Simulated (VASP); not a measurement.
A VASP calculation is set up with these files.

File POSCAR:
```
Tm
1
    3.3447690000    -5.7933099810     0.0000000000
    3.3447690000     5.7933099810     0.0000000000
    0.0000000000     0.0000000000    10.4878350000
Tm
2
Direct
  0.3333330000   0.6666670000   0.2500000000
  0.6666670000   0.3333330000   0.7500000000
```

### INCAR
```
SYSTEM = Tm
PREC = Accurate
ENCUT = 400
EDIFF = 1E-6
NELM = 100
ALGO = Normal
LREAL = .FALSE.
LASPH = .TRUE.
ISMEAR = 1
SIGMA = 0.1
GGA = PE
LMAXMIX = 6
LWAVE = .FALSE.
LCHARG = .FALSE.
ISIF = 2
```

File KPOINTS:
```
Automatic mesh
0
Gamma
3 3 2
0 0 0
```

POTCAR, in this order: Tm_3 (PBE.64 set). Program: vasp_std.

What VASP printed:

standard output:
```
...
DAV:   2     0.745843919479E+00   -0.21022E+02   -0.20837E+02   194   0.161E+02
DAV:   3    -0.528079143713E+00   -0.12739E+01   -0.12602E+01   204   0.265E+01
DAV:   4    -0.783234620401E+00   -0.25516E+00   -0.20354E+00   284   0.900E+00
DAV:   5    -0.818344452364E+00   -0.35110E-01   -0.34476E-01   264   0.118E+00    0.374E+00
DAV:   6    -0.665467487095E+00    0.15288E+00   -0.73146E-01   211   0.268E+00    0.769E-01
DAV:   7    -0.670934476129E+00   -0.54670E-02   -0.94852E-02   216   0.114E+00    0.234E-01
DAV:   8    -0.676555929372E+00   -0.56215E-02   -0.27757E-02   191   0.488E-01    0.121E-01
DAV:   9    -0.682616225839E+00   -0.60603E-02   -0.31658E-02   216   0.426E-01    0.120E-01
DAV:  10    -0.684739293083E+00   -0.21231E-02   -0.14628E-02   207   0.268E-01    0.406E-02
DAV:  11    -0.686041185338E+00   -0.13019E-02   -0.10124E-02   216   0.151E-01    0.353E-02
DAV:  12    -0.686523538984E+00   -0.48235E-03   -0.43996E-03   244   0.123E-01    0.219E-02
DAV:  13    -0.686706977293E+00   -0.18344E-03   -0.18123E-03   248   0.551E-02    0.249E-02
DAV:  14    -0.686775412665E+00   -0.68435E-04   -0.52670E-04   191   0.446E-02    0.170E-02
DAV:  15    -0.686745800067E+00    0.29613E-04    0.38415E-04   216   0.439E-02    0.148E-02
DAV:  16    -0.686726934018E+00    0.18866E-04    0.22672E-04   196   0.372E-02    0.143E-02
DAV:  17    -0.686714499042E+00    0.12435E-04    0.13070E-04   216   0.228E-02    0.768E-03
DAV:  18    -0.686714098843E+00    0.40020E-06    0.24031E-05   191   0.221E-02    0.104E-02
DAV:  19    -0.686715486604E+00   -0.13878E-05   -0.42572E-06   176   0.134E-02    0.641E-03
DAV:  20    -0.686717345760E+00   -0.18592E-05   -0.15693E-05   148   0.116E-02    0.521E-03
DAV:  21    -0.686715613423E+00    0.17323E-05    0.19953E-05   192   0.967E-03    0.258E-03
DAV:  22    -0.686712721163E+00    0.28923E-05    0.30162E-05   153   0.827E-03    0.266E-03
DAV:  23    -0.686705390918E+00    0.73302E-05    0.73819E-05   168   0.497E-03    0.146E-03
DAV:  24    -0.686701268472E+00    0.41224E-05    0.41520E-05   153   0.499E-03    0.113E-03
DAV:  25    -0.686692181412E+00    0.90871E-05    0.90928E-05   168   0.386E-03    0.942E-04
DAV:  26    -0.686686664279E+00    0.55171E-05    0.55124E-05   148   0.325E-03    0.564E-04
DAV:  27    -0.686679922299E+00    0.67420E-05    0.67226E-05   168   0.291E-03    0.595E-04
DAV:  28    -0.686676280664E+00    0.36416E-05    0.36433E-05   153   0.227E-03    0.749E-04
DAV:  29    -0.686672823256E+00    0.34574E-05    0.34404E-05   168   0.172E-03    0.528E-04
DAV:  30    -0.686670472596E+00    0.23507E-05    0.23488E-05   163   0.174E-03    0.522E-04
DAV:  31    -0.686668105170E+00    0.23674E-05    0.23663E-05   168   0.161E-03    0.675E-04
DAV:  32    -0.686666382851E+00    0.17223E-05    0.17226E-05   158   0.902E-04    0.695E-04
DAV:  33    -0.686661455486E+00    0.49274E-05    0.48956E-05   168   0.947E-04    0.593E-04
DAV:  34    -0.686656960856E+00    0.44946E-05    0.44628E-05   158   0.163E-04    0.441E-04
DAV:  35    -0.686654697549E+00    0.22633E-05    0.22617E-05   163   0.267E-04    0.471E-04
DAV:  36    -0.686652965621E+00    0.17319E-05    0.17267E-05   163   0.550E-04    0.599E-04
DAV:  37    -0.686648873576E+00    0.40920E-05    0.40600E-05   163   0.574E-04    0.475E-04
DAV:  38    -0.686645425277E+00    0.34483E-05    0.34209E-05   163  -0.732E-05    0.509E-04
DAV:  39    -0.686641458172E+00    0.39671E-05    0.39364E-05   163   0.393E-04    0.724E-04
DAV:  40    -0.686638583245E+00    0.28749E-05    0.28564E-05   148  -0.202E-04    0.718E-04
DAV:  41    -0.686637352857E+00    0.12304E-05    0.12261E-05   153   0.185E-04    0.828E-04
DAV:  42    -0.686636303620E+00    0.10492E-05    0.10397E-05   153   0.254E-04    0.840E-04
DAV:  43    -0.686635401025E+00    0.90259E-06    0.90103E-06   143   0.321E-04

 -----------------------------------------------------------------------------
|                                                                             |
|               ----> ADVICE to this user running VASP <----                  |
|                                                                             |
|     Your highest band is occupied at some k-points! Unless you are          |
|     performing a calculation for an insulator or semiconductor, without     |
|     unoccupied bands, you have included TOO FEW BANDS!! Please increase     |
|     the parameter NBANDS in file INCAR to ensure that the highest band      |
|     is unoccupied at all k-points. It is always recommended to include      |
|     a few unoccupied bands to accelerate the convergence of                 |
|     molecular-dynamics runs (even for insulators or semiconductors),        |
|     since the presence of unoccupied bands improves wavefunction            |
|     prediction and helps to suppress 'band-crossings'.                      |
|                                                                             |
 -----------------------------------------------------------------------------

   1 F= -.68663540E+00 E0= -.67569093E+00  d E =-.328334E-01
```

### OUTCAR
```
------------------------ aborting loop because EDIFF is reached ----------------------------------------
  FORCE on cell =-STRESS in cart. coord.  units (eV):
  Direction    XX          YY          ZZ          XY          YZ          ZX
  --------------------------------------------------------------------------------------
  Total       -1.4155689     -1.4155690     -1.6897171      0.0000000      0.0000000     -0.0000000
  in kB       -5.5799828     -5.5799831     -6.6606382      0.0000000      0.0000000     -0.0000000
  external PRESSURE =      -5.9402014 kB  Pullay stress =       0.0000000 kB
  volume of cell :      406.45
      direct lattice vectors                 reciprocal lattice vectors
     3.344769000 -5.793309981  0.000000000     0.149487154 -0.086306447  0.000000000
     3.344769000  5.793309981  0.000000000     0.149487154  0.086306447  0.000000000
     0.000000000  0.000000000 10.487835000     0.000000000  0.000000000  0.095348563
 POSITION                                       TOTAL-FORCE (eV/Angst)
 -----------------------------------------------------------------------------------
      3.34477      1.93111      2.62196        -0.000000     -0.000000      0.000000
      3.34477     -1.93111      7.86588         0.000000      0.000000      0.000000
 -----------------------------------------------------------------------------------
    total drift:                               -0.000055      0.000196     -0.000003
  FREE ENERGIE OF THE ION-ELECTRON SYSTEM (eV)
  ---------------------------------------------------
  free  energy   TOTEN  =        -0.6866354010 eV

  energy  without entropy=       -0.6538019835  energy(sigma->0) =       -0.67569093
```
(Selected blocks of OUTCAR.)

**Question.** Read the log: what went wrong, and how is it fixed?

**Answer.** The cause: the lattice was typed in bohr, and VASP reads ångström. The run ends without an error. Against the sound run, the energy per atom (σ→0) goes up by 4.136 eV/atom; the pressure falls by 0.97 GPa; the volume grows by 570 %. To mend it, correct POSCAR, correct KPOINTS.
### POSCAR
```
Tm
1
    1.7700000000    -3.0657300000     0.0000000000
    1.7700000000     3.0657300000     0.0000000000
    0.0000000000     0.0000000000     5.5500000000
Tm
2
Direct
  0.3333330000   0.6666670000   0.2500000000
  0.6666670000   0.3333330000   0.7500000000
```
KPOINTS:
```
Automatic mesh
0
Gamma
9 9 5
0 0 0
```
The mended run (PBE GGA, plane waves, VASP's PBE PAW potentials (set 64)) converges, and its OSZICAR ends with
```
   1 F= -.89485105E+01 E0= -.89484929E+01  d E =-.529815E-04
```

The compound is Tm in the hcp structure. The cell was not relaxed at this level. The warning that the highest band is occupied came only in the faulty run; the mended run, with the same number of bands, does not give it. The 4f electrons are frozen in the core of the lanthanide potential, so 4f levels and their magnetism are missing.
